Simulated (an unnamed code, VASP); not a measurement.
## ZrSnSeS3 in two plane-wave programs

Aim: how closely do two programs agree when they are given the same cell, functional and k mesh? The cell is taken from a series of runs on this material, whose earlier steps may have relaxed, scaled, displaced or heated it; both programs get it as it stands.

Main program and level: unnamed code; plane waves, with VASP 6.6.1 beside it; HSE06.

### 1. The starting structure

The cell holds 6 atoms: 1 Sn, 3 S, 1 Se and 1 Zr. Its edges and angles: a = 3.698 Å, b = 3.698 Å, c = 40.800 Å, α = 90.0°, β = 90.0°, γ = 120.0°. Vacuum lies along c.

### 2. VASP: single point, HSE06

A single point takes one fixed geometry, so differences don't come from the geometry; what else differs is listed under the comparison.

Lines of VASP's logs that name or quote its potential files are left out.

The run reads the wave functions of an earlier VASP run, which isn't shown here.

Input file INCAR:

```
SYSTEM = ZrSnSeS3
PREC = Accurate
ENCUT = 400
EDIFF = 1E-06
NELM = 100
ISMEAR = 0
SIGMA = 0.01
LREAL = .FALSE.
ALGO = Normal
LHFCALC = .TRUE.
AEXX = 0.25
GGA = PE
HFSCREEN = 0.208
LASPH = .TRUE.
NBANDS = 31
PRECFOCK = Fast
LORBIT = 11
LWAVE = .FALSE.
LCHARG = .FALSE.
ISIF = 2
LDIPOL = .TRUE.
IDIPOL = 3
DIPOL = 0.5 0.5 0.502
LVHAR = .TRUE.
```

Input file POSCAR:

```
ZrSnSeS3
1.0
    3.6978641883      0.0000000000      0.0000000000
   -1.8489320942      3.2024443268      0.0000000000
    0.0000000000      0.0000000000     40.8000000000
Sn S Se Zr
1 3 1 1
Direct
    0.0000000000      0.0000000000      0.4321953513
    0.3333333333      0.6666666667      0.4683361246
    0.3333333333      0.6666666667      0.6078559868
    0.6666666667      0.3333333333      0.5376179177
    0.6666666667      0.3333333333      0.3921440132
    0.0000000000      0.0000000000      0.5727309172
```

Input file KPOINTS:

```
Automatic mesh
0
Gamma
6 6 1
0 0 0
```

PAW data sets: Sn_d, S, Se and Zr_sv (PBE family, release 64).

Run with:

```sh
$ export OMP_NUM_THREADS=3
$ mpirun -np 1 vasp_std
```

Numbers of over 12 decimals in the logs are rounded to 6 here.

What it wrote:

```text
[banner, memory and clock lines left out]
running    1 mpi-ranks, on    1 nodes
 distrk:  each k-point on    1 cores,    1 groups
 distr:  one band on    1 cores,    1 groups
 Offloading initialized ...    1 GPUs detected
 POSCAR found type information on POSCAR SnS SeZr
 POSCAR found :  4 types and       6 ions
 LDA part: xc-table for (Slater+PW92), standard interpolation
 found WAVECAR, reading the header
 POSCAR, INCAR and KPOINTS ok, starting setup
 FFT: planning ... GRIDC
 FFT: planning ... GRID_SOFT
 FFT: planning ... GRID
 reading WAVECAR
 the WAVECAR file was read successfully
 initial charge from wavefunction
 entering main loop
       N       E                     dE             d eps       ncg     rms          rms(c)
DAV:   1    -0.407258431039E+02   -0.40726E+02   -0.10576E+00   476   0.705E+00    0.298E+00
DAV:   2    -0.407145697525E+02    0.11273E-01   -0.10628E-01   497   0.195E+00    0.198E+00
DAV:   3    -0.407089430371E+02    0.56267E-02   -0.34454E-02   484   0.959E-01    0.117E+00
DAV:   4    -0.407091728410E+02   -0.22980E-03   -0.53098E-03   685   0.340E-01    0.668E-01
DAV:   5    -0.407086011164E+02    0.57172E-03   -0.11347E-03   525   0.182E-01    0.346E-01
DAV:   6    -0.407085490574E+02    0.52059E-04   -0.45765E-04   564   0.110E-01    0.180E-01
DAV:   7    -0.407085166233E+02    0.32434E-04   -0.49923E-05   630   0.508E-02    0.103E-01
DAV:   8    -0.407085024448E+02    0.14179E-04   -0.20922E-05   558   0.325E-02    0.583E-02
DAV:   9    -0.407084977271E+02    0.47176E-05   -0.82583E-06   503   0.233E-02    0.323E-02
DAV:  10    -0.407084955406E+02    0.21866E-05   -0.59689E-06   528   0.196E-02    0.182E-02
DAV:  11    -0.407084945979E+02    0.94269E-06   -0.31594E-06   439   0.164E-02
   1 F= -.40708495E+02 E0= -.40708495E+02  d E =-.546706E-53
```

Hardware: 1 × NVIDIA H100 80GB HBM3 (shared with other runs) with 1 MPI rank × 3 threads of AMD EPYC 7R13 (Zen 3), shared host.

OUTCAR, selected parts (step 2):

```text
ion  position               nearest neighbor table
   1  0.000  0.000  0.432-   2 2.59   2 2.59   2 2.59   5 2.69   5 2.69   5 2.69
   2  0.333  0.667  0.468-   1 2.59   1 2.59   1 2.59
   3  0.333  0.667  0.608-   6 2.57   6 2.57   6 2.57
   4  0.667  0.333  0.538-   6 2.57   6 2.57   6 2.57
   5  0.667  0.333  0.392-   1 2.69   1 2.69   1 2.69
   6  0.000  0.000  0.573-   4 2.57   4 2.57   4 2.57   3 2.57   3 2.57   3 2.57

  LATTYP: Found a hexagonal cell.
 ALAT       =     3.6978641883
 C/A-ratio  =    11.0333960152

 Subroutine GETGRP returns: Found  6 space group operations
 (whereof  6 operations were pure point group operations)

The static configuration has the point symmetry C_3v.

 Found      7 irreducible k-points:

   k-points           NKPTS =      7   k-points in BZ     NKDIM =     36   number of bands    NBANDS=     31

   dimension x,y,z NGX =    24 NGY =   24 NGZ =  270
   dimension x,y,z NGXF=    48 NGYF=   48 NGZF=  540

   ENCUT  =  400.0 eV  29.40 Ry    5.42 a.u.   6.03  6.03 66.53*2*pi/ulx,y,z

   NELECT =      50.0000    total number of electrons

 k-points in reciprocal lattice and weights: Automatic mesh
   0.00000000  0.00000000  0.00000000       0.028
   0.16666667  0.00000000  0.00000000       0.167
   0.33333333  0.00000000  0.00000000       0.167
   0.50000000  0.00000000  0.00000000       0.083
   0.16666667  0.16666667  0.00000000       0.167
   0.33333333  0.16666667  0.00000000       0.333
   0.33333333  0.33333333  0.00000000       0.056

  exchange ACFDT corr.  =         0.00000000  see jH, gK, PRB 81, 115126

 dipolmoment           0.000000      0.000000      0.021138 electrons x Angstroem

 average (electrostatic) potential at core
       1-103.8282       2 -90.2643       3 -89.8914       4 -89.9428       5 -56.6195
       6 -82.5427

 E-fermi :  -3.2597

 k-point     1 :       0.0000    0.0000    0.0000
  band No.  band energies     occupation
    ...
     21      -4.1703      2.00000
     22      -3.8526      2.00000
     23      -3.8526      2.00000
     24      -3.3667      2.00000
     25      -3.3667      2.00000
     26      -1.2258      0.00000
     27      -1.2258      0.00000
     28      -0.6842      0.00000
     29      -0.0302      0.00000
     30       0.8453      0.00000
    ...

 k-point     2 :       0.1667    0.0000    0.0000
  band No.  band energies     occupation
    ...
     21      -4.9660      2.00000
     22      -4.7690      2.00000
     23      -4.4220      2.00000
     24      -3.9401      2.00000
     25      -3.4948      2.00000
     26      -1.2134      0.00000
     27      -0.4612      0.00000
     28      -0.1794      0.00000
     29       0.2699      0.00000
     30       1.5698      0.00000
    ...

 k-point     3 :       0.3333    0.0000    0.0000
  band No.  band energies     occupation
    ...
     21      -5.8614      2.00000
     22      -4.9158      2.00000
     23      -4.7046      2.00000
     24      -4.4013      2.00000
     25      -3.8051      2.00000
     26      -1.6033      0.00000
     27      -1.1638      0.00000
     28       0.3671      0.00000
     29       0.7313      0.00000
     30       1.7714      0.00000
    ...

  Total       -0.1088120     -0.1088120     -0.9211638      0.0000000     -0.0000000      0.0000000
  in kB       -0.3608235     -0.3608235     -3.0546029      0.0000000     -0.0000000      0.0000000
  external PRESSURE =      -1.2587500 kB  Pullay stress =       0.0000000 kB

  energy-cutoff  :      400.00
  volume of cell :      483.16
      direct lattice vectors                 reciprocal lattice vectors
     3.697864188  0.000000000  0.000000000     0.270426373  0.156130739 -0.000000000
    -1.848932094  3.202444327  0.000000000     0.000000000  0.312261478  0.000000000
     0.000000000  0.000000000 40.800000000     0.000000000 -0.000000000  0.024509804

 POSITION                                       TOTAL-FORCE (eV/Angst)
 -----------------------------------------------------------------------------------
      0.00000      0.00000     17.63357        -0.000000     -0.000000     -0.081630
     -0.00000      2.13496     19.10811        -0.000000      0.000000     -0.525253
     -0.00000      2.13496     24.80052        -0.000000      0.000000     -0.116177
      1.84893      1.06748     21.93481         0.000000      0.000000      0.237446
      1.84893      1.06748     15.99948         0.000000     -0.000000      0.406891
      0.00000      0.00000     23.36742        -0.000000      0.000000      0.078723
 -----------------------------------------------------------------------------------
    total drift:                                0.000004      0.000002     -0.001985

  FREE ENERGIE OF THE ION-ELECTRON SYSTEM (eV)
  ---------------------------------------------------
  free  energy   TOTEN  =       -40.7084945979 eV

  energy  without entropy=      -40.7084945979  energy(sigma->0) =      -40.70849460

 vacuum level on the upper side and lower side of the slab         3.276         2.953

 total charge
# of ion       s       p       d       tot
------------------------------------------
    1        1.018   1.042  10.136  12.196
    2        1.360   2.337   0.000   3.696
    3        1.337   2.438   0.000   3.774
    4        1.339   2.436   0.000   3.774
    5        1.495   2.374   0.029   3.898
    6        2.170   6.029   1.322   9.522
--------------------------------------------------
tot          8.718  16.655  11.487  36.861

[... 3 further parts left out ...]
```

[end of part 1 of 2]

[Lines on the potential files, build, host, timing and source positions are cut from VASP's logs without a mark.]

[Logs are printed without paths, hosts, clocks, repeated set-up lines and the standing remarks that a program may print on its own settings, such as how far it seeks lower states.]

[Hosts, paths, dates, database ids (printed as entryN), source tags and the programs' standing remarks are cut or masked in the printed files.]

[VASP runs that did not converge can be left out without a line of their own.]
